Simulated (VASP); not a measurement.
These are PBE GGA, VASP's PBE PAW potentials (set 64) (plane waves; VASP) values and carry that method's errors.

VASP ran on this input.

INCAR:
```
LCHARG  =  .False.
ISMEAR  =  0
SYSTEM  =  Mo
LWAVE  =  .False.
LEPSILON  =  .False.
IBRION  =  8   ! DFPT with symmetry
LASPH  =  .True.   ! aspherical one-centre terms
GGA  =  PE
ALGO  =  Normal
LREAL  =  .False.   ! projection in real space or not
EDIFF  =  1E-8   ! SCF stop (eV)
LMAXMIX  =  4   ! l cut-off of mixed one-centre charges
SIGMA  =  0.05   ! width (eV)
ENCUT  =  300
ISIF  =  2
NELM  =  100   ! most electronic steps
NSW  =  1
PREC  =  Accurate
```

**KPOINTS**
```
Automatic mesh
0
Gamma
15 15 15
0 0 0
```

### POSCAR
```
Mo
1
   -1.5679720000     1.5679720000     1.5679720000
    1.5679720000    -1.5679720000     1.5679720000
    1.5679720000     1.5679720000    -1.5679720000
Mo
1
Direct
  0.0000000000   0.0000000000   0.0000000000
```

POTCAR, in this order: Mo_sv (PBE.64 set). Program: vasp_std.

Output

File OSZICAR:
```
       N       E                     dE             d eps       ncg     rms          rms(c)
DAV:   1     0.496929951584E+02    0.49693E+02   -0.62449E+03  2820   0.874E+02
DAV:   2    -0.109400314602E+02   -0.60633E+02   -0.58502E+02  2850   0.251E+02
DAV:   3    -0.115625343375E+02   -0.62250E+00   -0.61993E+00  3066   0.250E+01
DAV:   4    -0.115637208152E+02   -0.11865E-02   -0.11864E-02  2862   0.126E+00
DAV:   5    -0.115637254159E+02   -0.46007E-05   -0.46017E-05  3077   0.749E-02    0.147E+01
DAV:   6    -0.110099272906E+02    0.55380E+00   -0.95818E-01  2838   0.118E+01    0.416E+00
DAV:   7    -0.109270922022E+02    0.82835E-01   -0.21071E-01  3051   0.518E+00    0.924E-01
DAV:   8    -0.109227302258E+02    0.43620E-02   -0.37145E-03  2775   0.815E-01    0.203E-01
DAV:   9    -0.109227958146E+02   -0.65589E-04   -0.74983E-05  3068   0.115E-01    0.823E-02
DAV:  10    -0.109228033483E+02   -0.75337E-05   -0.71306E-06  2867   0.332E-02    0.356E-03
DAV:  11    -0.109228039569E+02   -0.60859E-06   -0.12170E-07  3123   0.419E-03    0.189E-03
DAV:  12    -0.109228034206E+02    0.53631E-06   -0.57873E-09  1805   0.889E-04    0.138E-04
DAV:  13    -0.109228034634E+02   -0.42790E-07   -0.41257E-10  1535   0.254E-04    0.193E-05
DAV:  14    -0.109228034727E+02   -0.93212E-08   -0.15699E-11  1455   0.577E-05
   1 F= -.10922803E+02 E0= -.10922265E+02  d E =-.107777E-02
 Linear response reoptimize wavefunctions
DAV:   1    -0.109228034767E+02   -0.39731E-08   -0.16324E-12  1557   0.145E-05
DAV:   2    -0.109228034767E+02   -0.81855E-11   -0.86443E-14  1407   0.420E-06
 Linear response DOF=           1
 Linear response progress:
  Degree of freedom:   1/  1
       N       E                     dE             d eps       ncg     rms          rms(c)
RMM:   1    -0.733120779979E+00   -0.73312E+00    0.34559E+00  6690   0.270E+01
RMM:   2    -0.534325871106E+00    0.19879E+00   -0.26990E-01  9200   0.484E+00    0.170E-01
RMM:   3    -0.532226163711E+00    0.20997E-02   -0.41950E-03 11659   0.601E-01    0.888E-02
RMM:   4    -0.530330522685E+00    0.18956E-02   -0.54588E-04 12731   0.213E-01    0.334E-02
RMM:   5    -0.529864368984E+00    0.46615E-03   -0.85309E-05 13074   0.703E-02    0.591E-03
RMM:   6    -0.529983482297E+00   -0.11911E-03   -0.12178E-05 11831   0.227E-02    0.263E-03
RMM:   7    -0.530094621929E+00   -0.11114E-03   -0.30841E-06 11170   0.120E-02    0.134E-03
RMM:   8    -0.530079747749E+00    0.14874E-04   -0.25838E-06 11849   0.440E-03    0.850E-05
RMM:   9    -0.530079321713E+00    0.42604E-06   -0.39791E-06 13506   0.155E-03    0.332E-05
RMM:  10    -0.530080037340E+00   -0.71563E-06   -0.28398E-06 12546   0.724E-04    0.114E-05
RMM:  11    -0.530079900093E+00    0.13725E-06   -0.16671E-06 13611   0.380E-04    0.127E-05
RMM:  12    -0.530080221268E+00   -0.32117E-06   -0.84909E-07 12299   0.222E-04    0.836E-06
RMM:  13    -0.530080470816E+00   -0.24955E-06   -0.49619E-07 12634   0.135E-04    0.325E-06
RMM:  14    -0.530080589418E+00   -0.11860E-06   -0.26416E-07 13303   0.811E-05    0.117E-06
RMM:  15    -0.530080627895E+00   -0.38477E-07   -0.15154E-07 13560   0.501E-05    0.738E-07
RMM:  16    -0.530080661778E+00   -0.33883E-07   -0.82092E-08 12613   0.356E-05    0.130E-07
RMM:  17    -0.530080664674E+00   -0.28960E-08   -0.43048E-08  8097   0.261E-05    0.248E-07
 Linear response finished
```

### OUTCAR
```
------------------------ aborting loop because EDIFF is reached ----------------------------------------

   1 f  =    0.127293 THz     0.799807 2PiTHz    4.246043 cm-1     0.526442 meV
             X         Y         Z           dx          dy          dz
      0.000000  0.000000  0.000000     1.000000    0.000000    0.000000

   2 f  =    0.127293 THz     0.799807 2PiTHz    4.246043 cm-1     0.526442 meV
             X         Y         Z           dx          dy          dz
      0.000000  0.000000  0.000000     0.000000    1.000000    0.000000

   3 f  =    0.127293 THz     0.799807 2PiTHz    4.246043 cm-1     0.526442 meV
             X         Y         Z           dx          dy          dz
      0.000000  0.000000  0.000000     0.000000    0.000000    1.000000

 ELASTIC MODULI CONTR FROM IONIC RELAXATION (kBar)
 Direction    XX          YY          ZZ          XY          YZ          ZX
 --------------------------------------------------------------------------------
 XX           0.0000      0.0000      0.0000      0.0000      0.0000      0.0000
 YY           0.0000      0.0000      0.0000      0.0000      0.0000      0.0000
 ZZ           0.0000      0.0000      0.0000      0.0000      0.0000      0.0000
 XY           0.0000      0.0000      0.0000      0.0000      0.0000      0.0000
 YZ           0.0000      0.0000      0.0000      0.0000      0.0000      0.0000
 ZX           0.0000      0.0000      0.0000      0.0000      0.0000      0.0000
 --------------------------------------------------------------------------------
```
(Selected blocks of OUTCAR.)

With one atom in the cell, the three modes at Γ are rigid translations, whose exact frequency is zero. The 4.2 cm-1 printed is numerical residue, not a vibration of Mo.

At this cut-off the stress carries a Pulay error, which pulls relaxed volumes low.

The structure is bcc Mo from a computed database's entry, with the cell scaled; it was not relaxed at this level and is under a computed pressure of about 6.9 GPa, so its lattice constant is not the equilibrium one. The run is one of a series of settings (EDIFF = 1E-8, IBRION = 8, LEPSILON = .FALSE., NSW = 1 against the base run), some of them coarse on purpose.
